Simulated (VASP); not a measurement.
Method: PBEsol GGA, VASP's PBE PAW potentials (set 64) (plane waves; VASP 6.6.1).

VASP ran on this input.

KPOINTS:
```
Automatic mesh
0
Gamma
4 5 7
0 0 0
```

File POSCAR:
```
HgO
1.0
  6.6714119233   0.0000000000   0.0000000000
  0.0000000000   5.4836732644   0.0000000000
  0.0000000000   0.0000000000   3.5695753874
Hg O
4 4
Cartesian
  4.1052501067   4.1127549483   2.6628930193
  2.5661618166   1.3709183161   0.9066823681
  5.9018677782   1.3709183161   0.8781053256
  0.7695441451   4.1127549483   2.6914700618
  5.7593668939   4.1127549483   0.3056239791
  0.9120450294   1.3709183161   3.2639514083
  4.2477509911   1.3709183161   2.0904116728
  2.4236609322   4.1127549483   1.4791637146
```

**INCAR**
```
! general
SYSTEM   =  HgO
PREC     =  Accurate
ENCUT    =  520
LREAL    =  .FALSE.   ! projection in real space or not
LASPH    =  .TRUE.

! electronic loop
EDIFF    =  1E-7   ! SCF stop (eV)
NELM     =  100   ! most electronic steps
ALGO     =  Normal   ! blocked Davidson
LMAXMIX  =  6

! smearing
ISMEAR   =  -5   ! tetrahedra, Bloechl

! functional
GGA      =  PS

! ions
ISIF     =  2   ! forces and stress, cell fixed

! output
LWAVE    =  .FALSE.
LCHARG   =  .TRUE.
LORBIT   =  11
NEDOS    =  601   ! DOS grid

! other
LEFG     =  .TRUE.
```

POTCAR, in this order: Hg O (PBE.64 set). Program: vasp_std.

What VASP printed:

OUTCAR:
```
 ion  position               nearest neighbor table
   1  0.615  0.750  0.746-   5 2.05   8 2.06   7 2.80   7 2.80   5 2.88   8 2.92   4 3.34   4 3.34
                             2 3.60   2 3.60   2 3.63   2 3.63   3 3.73   3 3.73   3 3.73   3 3.73
   2  0.385  0.250  0.254-   6 2.05   7 2.06   8 2.80   8 2.80   6 2.88   7 2.92   3 3.34   3 3.34
                             1 3.60   1 3.60   1 3.63   1 3.63   4 3.73   4 3.73   4 3.73   4 3.73
   3  0.885  0.250  0.246-   7 2.05   6 2.06   5 2.80   5 2.80   7 2.88   6 2.92   2 3.34   2 3.34
                             4 3.60   4 3.60   4 3.63   4 3.63   1 3.73   1 3.73   1 3.73   1 3.73
   4  0.115  0.750  0.754-   8 2.05   5 2.06   6 2.80   6 2.80   8 2.88   5 2.92   1 3.34   1 3.34
                             3 3.60   3 3.60   3 3.63   3 3.63   2 3.73   2 3.73   2 3.73   2 3.73
   5  0.863  0.750  0.086-   1 2.05   4 2.06   3 2.80   3 2.80   1 2.88   4 2.92
   6  0.137  0.250  0.914-   2 2.05   3 2.06   4 2.80   4 2.80   2 2.88   3 2.92
   7  0.637  0.250  0.586-   3 2.05   2 2.06   1 2.80   1 2.80   3 2.88   2 2.92
   8  0.363  0.750  0.414-   4 2.05   1 2.06   2 2.80   2 2.80   4 2.88   1 2.92
  LATTYP: Found a simple orthorhombic cell.
 ALAT       =     3.5695753874
 B/A-ratio  =     1.5362256485
 C/A-ratio  =     1.8689651287
 Subroutine PRICEL returns:
 Original cell was already a primitive cell.
 Subroutine GETGRP returns: Found  8 space group operations
The static configuration has the point symmetry S_2 .
 The point group associated with its full space group is D_2h.
The dynamic configuration has the point symmetry S_2 .
 Subroutine INISYM returns: Found  8 space group operations
 Subroutine IBZKPT returns following result:
...
```

File OSZICAR:
```
       N       E                     dE             d eps       ncg     rms          rms(c)
DAV:   1     0.653060585431E+03    0.65306E+03   -0.38324E+04  3096   0.165E+03
DAV:   2     0.187901206087E+02   -0.63427E+03   -0.61456E+03  3300   0.432E+02
DAV:   3    -0.312739612497E+02   -0.50064E+02   -0.49431E+02  3633   0.120E+02
DAV:   4    -0.321756929275E+02   -0.90173E+00   -0.89844E+00  3411   0.165E+01
DAV:   5    -0.321835511454E+02   -0.78582E-02   -0.78549E-02  3436   0.149E+00    0.272E+01
DAV:   6    -0.258871927035E+02    0.62964E+01   -0.29303E+01  4523   0.522E+01    0.191E+01
DAV:   7    -0.257402760817E+02    0.14692E+00   -0.38682E+00  3157   0.132E+01    0.115E+01
DAV:   8    -0.257196928744E+02    0.20583E-01   -0.15839E+00  3322   0.671E+00    0.254E+00
DAV:   9    -0.256118528004E+02    0.10784E+00   -0.36615E-01  4433   0.415E+00    0.528E-01
DAV:  10    -0.256141234889E+02   -0.22707E-02   -0.42172E-02  3209   0.110E+00    0.215E-01
DAV:  11    -0.256141156683E+02    0.78206E-05   -0.15404E-03  3690   0.210E-01    0.976E-02
DAV:  12    -0.256141022652E+02    0.13403E-04   -0.33368E-04  3397   0.105E-01    0.219E-02
DAV:  13    -0.256141061952E+02   -0.39300E-05   -0.23091E-05  3442   0.272E-02    0.613E-03
DAV:  14    -0.256141067299E+02   -0.53471E-06   -0.15255E-06  3151   0.617E-03    0.179E-03
DAV:  15    -0.256141067931E+02   -0.63133E-07   -0.76791E-08  1794   0.158E-03
   1 F= -.25614107E+02 E0= -.25614107E+02  d E =0.000000E+00
```

File OUTCAR:
```
------------------------ aborting loop because EDIFF is reached ----------------------------------------
  FORCE on cell =-STRESS in cart. coord.  units (eV):
  Direction    XX          YY          ZZ          XY          YZ          ZX
  --------------------------------------------------------------------------------------
  Total       -0.0978131      0.0183156     -0.0449292      0.0000000     -0.0000000      0.0000000
  in kB       -1.2000570      0.2247117     -0.5512304      0.0000000     -0.0000000      0.0000000
  external PRESSURE =      -0.5088586 kB  Pullay stress =       0.0000000 kB
  volume of cell :      130.59
      direct lattice vectors                 reciprocal lattice vectors
     6.671411923  0.000000000  0.000000000     0.149893308  0.000000000  0.000000000
     0.000000000  5.483673264  0.000000000     0.000000000  0.182359516  0.000000000
     0.000000000  0.000000000  3.569575387     0.000000000  0.000000000  0.280145365
 POSITION                                       TOTAL-FORCE (eV/Angst)
 -----------------------------------------------------------------------------------
      4.10525      4.11275      2.66289         0.001510      0.000000      0.002549
      2.56616      1.37092      0.90668        -0.001510     -0.000000     -0.002549
      5.90187      1.37092      0.87811        -0.001510      0.000000      0.002549
      0.76954      4.11275      2.69147         0.001510     -0.000000     -0.002549
      5.75937      4.11275      0.30562         0.005285     -0.000000      0.002639
      0.91205      1.37092      3.26395        -0.005285      0.000000     -0.002639
      4.24775      1.37092      2.09041        -0.005285     -0.000000      0.002639
      2.42366      4.11275      1.47916         0.005285     -0.000000     -0.002639
 -----------------------------------------------------------------------------------
    total drift:                                0.000000     -0.000000      0.000000
  FREE ENERGIE OF THE ION-ELECTRON SYSTEM (eV)
  ---------------------------------------------------
  free  energy   TOTEN  =       -25.6141067931 eV

  energy  without entropy=      -25.6141067931  energy(sigma->0) =      -25.61410679

 total charge

# of ion       s       p       d       tot
------------------------------------------
    1        0.726   0.334   9.379  10.439
    2        0.726   0.334   9.379  10.439
    3        0.726   0.334   9.379  10.439
    4        0.726   0.334   9.379  10.439
    5        1.578   3.295   0.000   4.873
    6        1.578   3.295   0.000   4.873
    7        1.578   3.295   0.000   4.873
    8        1.578   3.295   0.000   4.873
--------------------------------------------------
tot          9.216  14.520  37.515  61.250
```
(Selected blocks of OUTCAR.)

File OUTCAR:
```
 val. band max:        1.0598966126   @ k =   0.0000   0.4000   0.1429

 cond. band min:       2.2419548590   @ k =   0.0000   0.0000   0.1429


 Fermi energy:         1.0648084036

 k-point     1 :       0.0000    0.0000    0.0000
  band No.  band energies     occupation
      1     -16.7115      2.00000
      2     -16.3997      2.00000
      3     -15.7916      2.00000
      4     -15.7885      2.00000
      5      -6.6499      2.00000
      6      -6.5692      2.00000
      7      -5.7921      2.00000
      8      -5.6875      2.00000
      9      -5.1935      2.00000
     10      -5.1301      2.00000
     11      -4.6409      2.00000
     12      -4.6304      2.00000
     13      -4.4738      2.00000
     14      -4.4481      2.00000
     15      -4.3252      2.00000
     16      -4.3142      2.00000
     17      -4.1487      2.00000
     18      -4.0752      2.00000
     19      -4.0181      2.00000
     20      -3.9208      2.00000
     21      -3.8078      2.00000
     22      -3.7801      2.00000
     23      -3.7580      2.00000
     24      -3.4752      2.00000
     25      -2.5942      2.00000
     26      -2.2375      2.00000
     27      -1.9390      2.00000
     28      -1.8238      2.00000
     29      -1.4382      2.00000
     30      -1.0822      2.00000
     31      -0.9452      2.00000
     32      -0.7558      2.00000
     33      -0.0776      2.00000
     34       0.0838      2.00000
     35       0.1885      2.00000
     36       0.2622      2.00000
     37       2.2476      0.00000
     38       3.7489      0.00000
     39       5.4618      0.00000
     40       5.6998      0.00000
     41       7.1303      0.00000
     42       7.2097      0.00000
     43       7.8080      0.00000

 k-point     2 :       0.2500    0.0000    0.0000
  band No.  band energies     occupation
      1     -16.6023      2.00000
      2     -16.3073      2.00000
      3     -15.9852      2.00000
      4     -15.8454      2.00000
      5      -6.3205      2.00000
...
```

Without a dispersion term in the relaxation, distances and binding between the weakly bound layers, chains or molecules are unreliable, and so is what depends on them. Unless said otherwise, spin-orbit coupling is left out, though it shifts the bands of the heavy elements here.

The structure comes from a computed database's HgO entry (Pnma); how it stands against other phases isn't given here. It was relaxed first.
